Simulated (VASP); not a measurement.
Calculation: PBE GGA, VASP's PBE PAW potentials (set 64) (plane waves; VASP).

VASP input:

### KPOINTS
```
kpoints
0
G
1 1 1
```

**POSCAR**
```
CdZn35O36
1.0
  4.9323206900  -8.5430313936   0.0000000000
  4.9323206900   8.5430313936   0.0000000000
  0.0000000000   0.0000000000  10.5847753959
Zn O Cd
35 36 1
Cart
  1.6441052526  -0.9492247612   2.6461938490
  1.6441052526   0.9492247612   0.0000000000
  1.6441052526  -0.9492247612   7.9385815469
  1.6441052526   0.9492247612   5.2923876979
  3.2882105051   1.8984495223   2.6461938490
  3.2882154374   3.7969075877   0.0000000000
  3.2882105051   1.8984495223   7.9385815469
  3.2882154374   3.7969075877   5.2923876979
  4.9323206900   4.7461323489   2.6461938490
  4.9323206900   6.6445818713   0.0000000000
  4.9323206900   4.7461323489   7.9385815469
  4.9323206900   6.6445818713   5.2923876979
  3.2882154374  -3.7969075877   2.6461938490
  3.2882105051  -1.8984495223   0.0000000000
  3.2882154374  -3.7969075877   7.9385815469
  3.2882105051  -1.8984495223   5.2923876979
  4.9323206900  -0.9492333042   2.6461938490
  4.9323206900   0.9492333042   0.0000000000
  4.9323206900  -0.9492333042   7.9385815469
  6.5764308749   1.8984495223   2.6461938490
  6.5764259426   3.7969075877   0.0000000000
  6.5764308749   1.8984495223   7.9385815469
  6.5764259426   3.7969075877   5.2923876979
  4.9323206900  -6.6445818713   2.6461938490
  4.9323206900  -4.7461323489   0.0000000000
  4.9323206900  -6.6445818713   7.9385815469
  4.9323206900  -4.7461323489   5.2923876979
  6.5764259426  -3.7969075877   2.6461938490
  6.5764308749  -1.8984495223   0.0000000000
  6.5764259426  -3.7969075877   7.9385815469
  6.5764308749  -1.8984495223   5.2923876979
  8.2205361274  -0.9492247612   2.6461938490
  8.2205361274   0.9492247612   0.0000000000
  8.2205361274  -0.9492247612   7.9385815469
  8.2205361274   0.9492247612   5.2923876979
  1.6441052526  -0.9492247612   4.6678859496
  1.6441052526   0.9492247612   2.0216921006
  1.6441052526  -0.9492247612   9.9602736475
  1.6441052526   0.9492247612   7.3140797986
  3.2929406007   1.8927171483   4.6207625295
  3.2882154374   3.7969075877   2.0216921006
  3.2882105051   1.8984495223   9.9602736475
  3.2882154374   3.7969075877   7.3140797986
  4.9323206900   4.7461323489   4.6678859496
  4.9323206900   6.6445818713   2.0216921006
  4.9323206900   4.7461323489   9.9602736475
  4.9323206900   6.6445818713   7.3140797986
  3.2882154374  -3.7969075877   4.6678859496
  3.2882105051  -1.8984495223   2.0216921006
  3.2882154374  -3.7969075877   9.9602736475
  3.2882105051  -1.8984495223   7.3140797986
  4.9133460523  -0.9218016304   4.6387989868
  4.9323206900   0.9492333042   2.0216921006
  4.9323206900  -0.9492333042   9.9602736475
  4.9561980545   0.9469010566   7.3344660760
  6.5496138473   1.8559137690   4.6745649429
  6.5764259426   3.7969075877   2.0216921006
  6.5764308749   1.8984495223   9.9602736475
  6.5764259426   3.7969075877   7.3140797986
  4.9323206900  -6.6445818713   4.6678859496
  4.9323206900  -4.7461323489   2.0216921006
  4.9323206900  -6.6445818713   9.9602736475
  4.9323206900  -4.7461323489   7.3140797986
  6.5764259426  -3.7969075877   4.6678859496
  6.5764308749  -1.8984495223   2.0216921006
  6.5764259426  -3.7969075877   9.9602736475
  6.5764308749  -1.8984495223   7.3140797986
  8.2205361274  -0.9492247612   4.6678859496
  8.2205361274   0.9492247612   2.0216921006
  8.2205361274  -0.9492247612   9.9602736475
  8.2205361274   0.9492247612   7.3140797986
  4.9079550258   0.9863442326   5.2849254313
```

**INCAR**
```
# general
SYSTEM  = CdZn35O36
PREC    = Normal
ENCUT   = 400   # plane-wave cut-off (eV)
LREAL   = Auto
LASPH   = .TRUE.
ISYM    = 0
NELECT  = 650.0

# electronic loop
EDIFF   = 1E-5   # SCF stop (eV)
NELM    = 100   # most electronic steps
NELMIN  = 4
ALGO    = Fast
LMAXMIX = 4   # l cut-off of mixed one-centre charges

# smearing
ISMEAR  = 0
SIGMA   = 0.05

# functional
GGA     = PE

# ions
IBRION  = 2   # conjugate gradients
NSW     = 60   # most ionic steps
ISIF    = 2   # forces and stress, cell fixed
EDIFFG  = -0.03   # ionic stop

# output
LWAVE   = .FALSE.
LCHARG  = .FALSE.
```

POTCAR, in this order: Zn O Cd (PBE.64 set). Program: vasp_gam.

At this cut-off the stress carries a Pulay error, which pulls relaxed volumes low. The cell is charged, with a uniform compensating background. The supercell is sampled at Γ alone, which is coarse: total energies, pressure and levels can be off, energies of defects by several tenths of an eV.

Predict the energy per atom (σ→0).

```yaml
energy per atom (σ→0): -4.379 eV/atom
```

**OSZICAR**
```
...
       N       E                     dE             d eps       ncg     rms          rms(c)
DAV:   1    -0.315271201180E+03    0.13246E-02   -0.16972E+00   808   0.243E+00    0.192E-01
RMM:   2    -0.315273806734E+03   -0.26056E-02   -0.28157E-02   780   0.339E-01    0.993E-02
RMM:   3    -0.315273977273E+03   -0.17054E-03   -0.35034E-03   780   0.126E-01    0.570E-02
RMM:   4    -0.315273970933E+03    0.63400E-05   -0.37995E-04   775   0.429E-02    0.397E-02
RMM:   5    -0.315273958092E+03    0.12841E-04   -0.10339E-04   717   0.226E-02    0.132E-02
RMM:   6    -0.315273960668E+03   -0.25763E-05   -0.26834E-05   513   0.104E-02
  13 F= -.31527396E+03 E0= -.31527396E+03  d E =-.144402E-02
```

The cell is a supercell with a defect, built from ZnO (wurtzite): Cd_Zn, charge -2. Cd has the same valence as Zn, so the two extra electrons sit at the bottom of the conduction band, not in a deep defect level: this is not a true charge state of the defect. The run is not spin-polarised, so no state with unpaired spins was tried.
